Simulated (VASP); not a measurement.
Relaxed, unreconstructed slabs of CdF₂ (fluorite). These are PBEsol GGA, VASP's PBE PAW potentials (set 64) (plane waves; VASP 6.6.1) values and carry that method's errors.

Slab and bulk use different k-meshes, so the surface energy is good to a few per cent at best.

**Question.** Order the faces (110) [18 atoms], (111) [9 atoms] by surface energy, lowest first.

**Answer.** (111) [9 atoms] (0.39 J/m²), (110) [18 atoms] (0.59 J/m²)

Runs of the series that failed, ran out of time, didn't relax or are held back are left out, and each face is given by its thickest slab.

The cell is a thin slab with vacuum, built from CdF2 (fluorite).
